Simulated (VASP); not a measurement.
Calculation: HSE06 screened hybrid, VASP's PBE PAW potentials (set 64) (plane waves; VASP 6.6.1).

Input for VASP

**KPOINTS**
```
kpoints
0
Gamma
 1 1 1
0 0 0
```

File POSCAR:
```
BiGa32As31
11.522210
  1.0000000366   0.0000000000   0.0000000000
  0.0000000000   1.0000000366   0.0000000000
  0.0000000000   0.0000000000   1.0000000366
Ga As Bi
32 31 1
direct
  0.4997395493   0.9986240651   0.9990677799
  0.7496005463   0.2501267010   0.9993723917
  0.7496762353   0.9990042061   0.2501732772
  0.9998830706   0.0000095924   0.0002384626
  0.2489076360   0.2498213924   0.9991609406
  0.5000963520   0.4994488623   0.9995166075
  0.7502067081   0.7512448713   0.9989145985
  0.2482967852   0.9982035040   0.2496575910
  0.4910817633   0.2405269205   0.2427976660
  0.7589374850   0.5088254317   0.2411838461
  0.5001847616   0.9986632691   0.5000577585
  0.7601026332   0.2401199421   0.5108148040
  0.7504126940   0.9982463821   0.7518575270
  0.0013574263   0.5002065059   0.9989282147
  0.2500663321   0.7498205757   0.0002615999
  0.0009664664   0.2502091962   0.2503017449
  0.2492868550   0.4995970891   0.2501940885
  0.5002607607   0.7506846650   0.2504842343
  0.0014088345   0.9983306480   0.5004951118
  0.2484817151   0.2499300909   0.4998447452
  0.4896319071   0.5091591279   0.5115547574
  0.7498575828   0.7509351038   0.4996688965
  0.2500619635   0.9999599775   0.7501407284
  0.5002584404   0.2498258692   0.7515779214
  0.7498099521   0.4998759730   0.7514048613
  0.0014030967   0.7512766096   0.2499401397
  0.0011292094   0.4999642742   0.4996781643
  0.2486396187   0.7512564047   0.5003857843
  0.0016432420   0.2494801756   0.7520531633
  0.2481329771   0.5005347938   0.7520762585
  0.4995813606   0.7515675843   0.7520483578
  0.9999095214   0.7498924468   0.7500775576
  0.6255088038   0.1227052896   0.1226412593
  0.8775331692   0.3743777329   0.1222966076
  0.8775893908   0.1224805991   0.3742281090
  0.1250574005   0.1250041038   0.1247594137
  0.3729005412   0.3753565645   0.1228192158
  0.6243784370   0.6275222033   0.1222660666
  0.8751351508   0.8750097780   0.1248161238
  0.3718344277   0.1217491660   0.3757480964
  0.8776813254   0.6276764125   0.3752906931
  0.6244257312   0.1220610192   0.6277852114
  0.8782791200   0.3759318508   0.6280331012
  0.8749886170   0.1249789348   0.8749321977
  0.1250525430   0.6251127599   0.1248471181
  0.3749885854   0.8749598546   0.1248519237
  0.1249935312   0.3751363259   0.3747451951
  0.3726548992   0.6272415670   0.3744465891
  0.6250518394   0.8750168824   0.3748191196
  0.1247831062   0.1248321794   0.6250638116
  0.3715335992   0.3739476215   0.6284046241
  0.6256723427   0.6279922201   0.6278824191
  0.8750473478   0.8750447665   0.6249147452
  0.3748726308   0.1248460045   0.8751699815
  0.6250138037   0.3750480706   0.8750647253
  0.8752002390   0.6252301799   0.8750460306
  0.1249744931   0.8749590800   0.3748185806
  0.1250691004   0.6252128243   0.6249132389
  0.3748933846   0.8748607544   0.6250645289
  0.1250597358   0.3750255870   0.8752496662
  0.3749947365   0.6250424780   0.8750177274
  0.6250161913   0.8751349090   0.8751577314
  0.1250189040   0.8750667815   0.8748612184
  0.6249983904   0.3752122479   0.3763973492
```

**INCAR**
```
NELM=50
AEXX=0.25
GGA=PE
ISIF=0
PREC=Normal
ISMEAR=0   # Gaussian
LCHARG=.FALSE.
ISYM=0
LHFCALC=.TRUE.
HFSCREEN=0.2   # 1/Angstrom
NELMIN=4
ALGO=Normal
LASPH=.TRUE.
EDIFF=1E-5   # SCF stop (eV)
ENCUT=400
LWAVE=.FALSE.
LREAL=Auto   # projection in real space or not
PRECFOCK=Fast
LMAXMIX=4
SIGMA=0.05
NELECT=254.0
SYSTEM=BiGa32As31
```

POTCAR, in this order: Ga As Bi (PBE.64 set). Program: vasp_gam. Read from the step before: WAVECAR.

Q: What will the output report for the largest plane-wave count and the FFT grid (NGX, NGY, NGZ)?

A: 
The largest plane-wave count is 13913. The FFT grid (NGX, NGY, NGZ) comes out as 56 × 56 × 56.

The cell is a supercell with a defect, built from GaAs (zinc blende): Bi_As, charge +2. The cell's shape comes from a PBE relaxation. The run is not spin-polarised, so no state with unpaired spins was tried.
